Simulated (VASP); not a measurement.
All values below come from LDA (Ceperley-Alder, Perdew-Zunger), VASP's LDA PAW potentials (set 64) (plane waves; VASP).

VASP input:

### POSCAR
```
MnAs
5.2488350
  0.3314788617  -0.5741381530   0.0000000000
  0.3314788617   0.5741381530   0.0000000000
  0.0000000000   0.0000000000   0.9999999801
Mn As
2 2
Cart
  0.0000000000   0.0000000000   0.4999999900
  0.0000000000   0.0000000000   0.0000000000
  0.3314788617   0.1913797671   0.2499999950
  0.3314788617  -0.1913797671   0.7499999851
```

**INCAR**
```
SYSTEM = MnAs
PREC = Accurate
ENCUT = 400
EDIFF = 1E-7
NELM = 100
ALGO = Normal
LREAL = .FALSE.
LASPH = .TRUE.
ISMEAR = -5
LMAXMIX = 4
ISPIN = 2
MAGMOM = 1.8 1.8 -0.1 -0.1
LORBIT = 11
LWAVE = .FALSE.
LCHARG = .TRUE.
NEDOS = 601
ISIF = 2
LEFG = .TRUE.
```

KPOINTS:
```
Automatic mesh
0
Gamma
11 11 7
0 0 0
```

POTCAR, in this order: Mn_pv As (LDA.64 set). Program: vasp_std.

### Question
What does the run give for the energy per atom (σ→0), cell moment, band gap (on the k-mesh)?

### Answer

- energy per atom (σ→0) = -7.929 eV/atom
- cell moment = 3.60 μB
- band gap (on the k-mesh) = none (metal, semimetal or under 0.01 eV)

OSZICAR:
```
...
DAV:  11    -0.317151133961E+02    0.21755E-03   -0.12380E-03  6976   0.312E-01    0.110E-01
DAV:  12    -0.317150865364E+02    0.26860E-04   -0.14186E-04  7072   0.108E-01    0.395E-02
DAV:  13    -0.317150887319E+02   -0.21955E-05   -0.15322E-05  6824   0.236E-02    0.125E-02
DAV:  14    -0.317150891264E+02   -0.39453E-06   -0.18265E-06  6752   0.828E-03    0.664E-03
DAV:  15    -0.317150874735E+02    0.16529E-05   -0.30342E-07  5112   0.499E-03    0.182E-03
DAV:  16    -0.317150873296E+02    0.14396E-06   -0.67042E-08  3096   0.177E-03    0.664E-04
DAV:  17    -0.317150873300E+02   -0.45293E-09   -0.16093E-08  3096   0.107E-03
   1 F= -.31715087E+02 E0= -.31715087E+02  d E =0.000000E+00  mag=     3.6042
```

The compound is MnAs in the NiAs type structure. It was relaxed first, which changed the volume by -19 %.
